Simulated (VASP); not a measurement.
Output of a VASP run:

OUTCAR:
```
 ion  position               nearest neighbor table
   1  0.000  0.000  0.330-   7 2.45   7 2.45   8 2.45   8 2.45   3 3.47   2 3.47   2 3.47   2 3.47
                             2 3.47
   2  0.500  0.500  0.398-   8 2.45  10 2.45   8 2.45  10 2.45   7 2.45   7 2.45   3 3.47   3 3.47
                             1 3.47   3 3.47   1 3.47   1 3.47   1 3.47   3 3.47   4 3.47
   3  0.000  0.000  0.466-   7 2.45   7 2.45  10 2.45  10 2.45   9 2.45   9 2.45   1 3.47   2 3.47
                             2 3.47   2 3.47   2 3.47   4 3.47   4 3.47   4 3.47   4 3.47   5 3.47
   4  0.500  0.500  0.534-  12 2.45  12 2.45   9 2.45   9 2.45  10 2.45  10 2.45   6 3.47   5 3.47
                             5 3.47   5 3.47   5 3.47   3 3.47   3 3.47   3 3.47   3 3.47   2 3.47
   5  0.000  0.000  0.602-   9 2.45  11 2.45   9 2.45  11 2.45  12 2.45  12 2.45   6 3.47   6 3.47
                             4 3.47   6 3.47   4 3.47   4 3.47   4 3.47   6 3.47   3 3.47
   6  0.500  0.500  0.670-  12 2.45  12 2.45  11 2.45  11 2.45   4 3.47   5 3.47   5 3.47   5 3.47
                             5 3.47
   7  0.500  0.000  0.398-   1 2.45   3 2.45   1 2.45   3 2.45   2 2.45   2 2.45
   8  0.000  0.500  0.330-   2 2.45   2 2.45   1 2.45   1 2.45
   9  0.500  0.000  0.534-   5 2.45   5 2.45   4 2.45   4 2.45   3 2.45   3 2.45
  10  0.000  0.500  0.466-   2 2.45   2 2.45   3 2.45   3 2.45   4 2.45   4 2.45
  11  0.500  0.000  0.670-   5 2.45   5 2.45   6 2.45   6 2.45
  12  0.000  0.500  0.602-   4 2.45   6 2.45   4 2.45   6 2.45   5 2.45   5 2.45
  LATTYP: Found a simple orthorhombic cell.
 ALAT       =     3.4683187868
 B/A-ratio  =     1.4142136001
 C/A-ratio  =     7.3469680332
 Subroutine PRICEL returns:
 Original cell was already a primitive cell.
 Subroutine GETGRP returns: Found  8 space group operations
The static configuration has the point symmetry C_2v.
 The point group associated with its full space group is D_2h.
The dynamic configuration has the point symmetry C_2v.
 Subroutine INISYM returns: Found  8 space group operations
 Subroutine IBZKPT returns following result:
 Found     12 irreducible k-points:

 Following reciprocal coordinates:
            Coordinates               Weight
  0.000000  0.000000  0.000000      1.000000
  0.166667  0.000000  0.000000      2.000000
  0.333333  0.000000  0.000000      2.000000
  0.500000  0.000000  0.000000      1.000000
  0.000000  0.250000  0.000000      2.000000
  0.166667  0.250000  0.000000      4.000000
  0.333333  0.250000  0.000000      4.000000
  0.500000  0.250000  0.000000      2.000000
  0.000000  0.500000  0.000000      1.000000
  0.166667  0.500000  0.000000      2.000000
  0.333333  0.500000  0.000000      2.000000
  0.500000  0.500000  0.000000      1.000000
   k-points           NKPTS =     12   k-points in BZ     NKDIM =     12   number of bands    NBANDS=     57
   number of dos      NEDOS =    301   number of ions     NIONS =     12
   total plane-waves  NPLWV =  70560
   dimension x,y,z NGX =    18 NGY =   28 NGZ =  140
   dimension x,y,z NGXF=    36 NGYF=   56 NGZF=  280
   ions per type =               6   6
   PREC   = normal    normal or accurate (medium, high low for compatibility)
   ISTART =      0    job   : 0-new  1-cont  2-samecut
   ICHARG =      2    charge: 1-file 2-atom 10-const
   ISPIN  =      1    spin polarized calculation?
   LNONCOLLINEAR =      F non collinear calculations
   LSORBIT =      F    spin-orbit coupling
   INIWAV =      1    electr: 0-lowe 1-rand  2-diag
   ENCUT  =  450.0 eV  33.07 Ry    5.75 a.u.   6.00  8.48 44.07*2*pi/ulx,y,z
   NELM   =    100;   NELMIN=  4; NELMDL= -5     # of ELM steps
   EDIFF  = 0.1E-04   stopping-criterion for ELM
   LREAL  =      F    real-space projection
   NLSPLINE    = F    spline interpolate recip. space projectors
   LMAXMIX     =    4 max onsite mixed and CHGCAR
   VOSKOWN=      0    Vosko Wilk Nusair interpolation
   EDIFFG = -.3E-01   stopping-criterion for IOM
   NSW    =     50    number of steps for IOM
   NBLOCK =      1;   KBLOCK =     50    inner block; outer block
   IBRION =      2    ionic relax: 0-MD 1-quasi-New 2-CG
   NFREE  =      1    steps in history (QN), initial steepest desc. (CG)
   ISIF   =      2    stress and relaxation
   ISYM   =      2    0-nonsym 1-usesym 2-fastsym
   TEIN   =    0.0    initial temperature
   TEBEG  =    0.0;   TEEND  =   0.0 temperature during run
   SMASS  =  -3.00    Nose mass-parameter (am)
   PSTRESS=    0.0 pullay stress
   NELECT =      96.0000    total number of electrons
   EFERMI =   0.00;   METHOD = LEGACY
...
```

**OSZICAR**
```
...
DAV:   5    -0.104920421600E+03    0.12437E-06   -0.22645E-04  1566   0.575E-02    0.350E-02
DAV:   6    -0.104920416985E+03    0.46148E-05   -0.39098E-05  1269   0.258E-02
   5 F= -.10492042E+03 E0= -.10492042E+03  d E =-.820943E-01
       N       E                     dE             d eps       ncg     rms          rms(c)
DAV:   1    -0.104926507304E+03   -0.60857E-02   -0.67950E+00  1368   0.120E+01    0.120E+00
DAV:   2    -0.104940714309E+03   -0.14207E-01   -0.17723E-01  1684   0.167E+00    0.596E-01
DAV:   3    -0.104939831057E+03    0.88325E-03   -0.88743E-03  1847   0.399E-01    0.307E-01
DAV:   4    -0.104939590528E+03    0.24053E-03   -0.21680E-03  1806   0.188E-01    0.876E-02
DAV:   5    -0.104939580285E+03    0.10244E-04   -0.48669E-04  1784   0.729E-02    0.617E-02
DAV:   6    -0.104939568109E+03    0.12176E-04   -0.62294E-05  1333   0.285E-02    0.165E-02
DAV:   7    -0.104939568308E+03   -0.19990E-06   -0.91407E-06   997   0.150E-02
   6 F= -.10493957E+03 E0= -.10493957E+03  d E =-.191513E-01
       N       E                     dE             d eps       ncg     rms          rms(c)
DAV:   1    -0.104938148126E+03    0.14200E-02   -0.21012E+00  1368   0.666E+00    0.661E-01
DAV:   2    -0.104942590911E+03   -0.44428E-02   -0.55060E-02  1684   0.928E-01    0.335E-01
DAV:   3    -0.104942304652E+03    0.28626E-03   -0.28948E-03  1824   0.224E-01    0.183E-01
DAV:   4    -0.104942226885E+03    0.77767E-04   -0.78130E-04  1781   0.108E-01    0.528E-02
DAV:   5    -0.104942220264E+03    0.66212E-05   -0.18531E-04  1576   0.438E-02    0.367E-02
DAV:   6    -0.104942217949E+03    0.23147E-05   -0.20074E-05  1109   0.179E-02
   7 F= -.10494222E+03 E0= -.10494222E+03  d E =-.218010E-01
       N       E                     dE             d eps       ncg     rms          rms(c)
DAV:   1    -0.104938545048E+03    0.36752E-02   -0.16620E+00  1368   0.634E+00    0.925E-01
DAV:   2    -0.104944649921E+03   -0.61049E-02   -0.73413E-02  1703   0.110E+00    0.574E-01
DAV:   3    -0.104944764445E+03   -0.11452E-03   -0.63390E-03  1720   0.325E-01    0.224E-01
DAV:   4    -0.104944698716E+03    0.65729E-04   -0.17827E-03  1870   0.158E-01    0.840E-02
DAV:   5    -0.104944672790E+03    0.25927E-04   -0.23384E-04  1479   0.551E-02    0.234E-02
DAV:   6    -0.104944673551E+03   -0.76123E-06   -0.54314E-05  1333   0.283E-02
   8 F= -.10494467E+03 E0= -.10494467E+03  d E =-.245560E-02
       N       E                     dE             d eps       ncg     rms          rms(c)
DAV:   1    -0.104944612203E+03    0.60587E-04   -0.96539E-02  1370   0.153E+00    0.224E-01
DAV:   2    -0.104944959718E+03   -0.34752E-03   -0.41985E-03  1679   0.262E-01    0.138E-01
DAV:   3    -0.104944964576E+03   -0.48575E-05   -0.34495E-04  1731   0.767E-02    0.522E-02
DAV:   4    -0.104944961442E+03    0.31335E-05   -0.93879E-05  1613   0.367E-02
   9 F= -.10494496E+03 E0= -.10494496E+03  d E =-.274349E-02
       N       E                     dE             d eps       ncg     rms          rms(c)
DAV:   1    -0.104945116781E+03   -0.15221E-03   -0.84993E-02  1370   0.130E+00    0.115E-01
DAV:   2    -0.104945342184E+03   -0.22540E-03   -0.25558E-03  1600   0.189E-01    0.904E-02
DAV:   3    -0.104945321383E+03    0.20801E-04   -0.13205E-04  1798   0.461E-02    0.505E-02
DAV:   4    -0.104945317670E+03    0.37127E-05   -0.39040E-05  1296   0.287E-02
  10 F= -.10494532E+03 E0= -.10494532E+03  d E =-.356228E-03
```

File OUTCAR:
```
------------------------ aborting loop because EDIFF is reached ----------------------------------------
  FORCE on cell =-STRESS in cart. coord.  units (eV):
  Direction    XX          YY          ZZ          XY          YZ          ZX
  --------------------------------------------------------------------------------------
  Total        7.1982351    -10.1697473     -1.3615493      0.0000000      0.0000000      0.0000000
  in kB       26.6045810    -37.5872507     -5.0322680      0.0000000      0.0000000      0.0000000
  external PRESSURE =      -5.3383126 kB  Pullay stress =       0.0000000 kB
  volume of cell :      433.49
      direct lattice vectors                 reciprocal lattice vectors
     3.468318787  0.000000000  0.000000000     0.288324131  0.000000000  0.000000000
     0.000000000  4.904943598  0.000000000     0.000000000  0.203875943  0.000000000
     0.000000000  0.000000000 25.481627256     0.000000000  0.000000000  0.039243962
 POSITION                                       TOTAL-FORCE (eV/Angst)
 -----------------------------------------------------------------------------------
      0.00000      0.00000      8.50222         0.000000      0.000000      0.017654
      1.73416      2.45247     10.02723         0.000000      0.000000      0.015746
      0.00000      0.00000     11.92944         0.000000      0.000000      0.011682
      1.73416      2.45247     13.55219         0.000000      0.000000     -0.011682
      0.00000      0.00000     15.45439         0.000000      0.000000     -0.015746
      1.73416      2.45247     16.97940         0.000000      0.000000     -0.017654
      1.73416      0.00000      9.95818         0.000000      0.000000      0.027313
      0.00000      2.45247      8.59222         0.000000      0.000000      0.017997
      1.73416      0.00000     13.48999         0.000000      0.000000      0.002556
      0.00000      2.45247     11.99164         0.000000      0.000000     -0.002556
      1.73416      0.00000     16.88941         0.000000      0.000000     -0.017997
      0.00000      2.45247     15.52345         0.000000      0.000000     -0.027313
 -----------------------------------------------------------------------------------
    total drift:                                0.000000      0.000000     -0.000000
  FREE ENERGIE OF THE ION-ELECTRON SYSTEM (eV)
  ---------------------------------------------------
  free  energy   TOTEN  =      -104.9453176700 eV

  energy  without entropy=     -104.9453176700  energy(sigma->0) =     -104.94531767

 reached required accuracy - stopping structural energy minimisation
```
(Selected blocks of OUTCAR.)

POSCAR:
```
YN(110) slab
1
    3.4683187868    -0.0000000000    -0.0000000000
   -0.0000000000     4.9049435979     0.0000000000
    0.0000000000     0.0000000000    25.4816272555
Y N
6 6
Direct
  0.0000000000   0.0000000000   0.3298620000
  0.5000000000   0.5000000000   0.3979170000
  0.0000000000   0.0000000000   0.4659720000
  0.5000000000   0.5000000000   0.5340280000
  0.0000000000   0.0000000000   0.6020830000
  0.5000000000   0.5000000000   0.6701380000
  0.5000000000   0.0000000000   0.3979170000
  0.0000000000   0.5000000000   0.3298620000
  0.5000000000   0.0000000000   0.5340280000
  0.0000000000   0.5000000000   0.4659720000
  0.5000000000   0.0000000000   0.6701380000
  0.0000000000   0.5000000000   0.6020830000
```

Task: Reconstruct the remaining input files.

Result: One answer among several that fit: the input of the run itself, PBE GGA, plane waves, VASP's PBE PAW potentials (set 64).

KPOINTS:
```
Regular mesh
0
G
6 4 1
```

### INCAR
```
# general
SYSTEM  = YN(110) slab
PREC    = Normal
ENCUT   = 450   # plane-wave cut-off (eV)
LREAL   = F   # projection in real space or not
LASPH   = T   # aspherical one-centre terms

# electronic loop
EDIFF   = 1E-5   # SCF stop (eV)
NELM    = 100
NELMIN  = 4
ALGO    = Normal
LMAXMIX = 4   # l cut-off of mixed one-centre charges

# smearing
ISMEAR  = 0
SIGMA   = 0.05   # width (eV)

# functional
GGA     = PE

# ions
IBRION  = 2   # conjugate gradients
NSW     = 50   # most ionic steps
ISIF    = 2   # forces and stress, cell fixed
EDIFFG  = -0.03   # ionic stop

# output
LWAVE   = T
LCHARG  = F

# other
LDIPOL  = T
IDIPOL  = 3
DIPOL   = 0.5 0.5 0.5
```

POTCAR, in this order: Y_sv N (PBE.64 set). Program: vasp_std.

At this cut-off the stress carries a Pulay error, which pulls relaxed volumes low.

The cell is a thin slab with vacuum, built from YN (rock salt): (110) face.
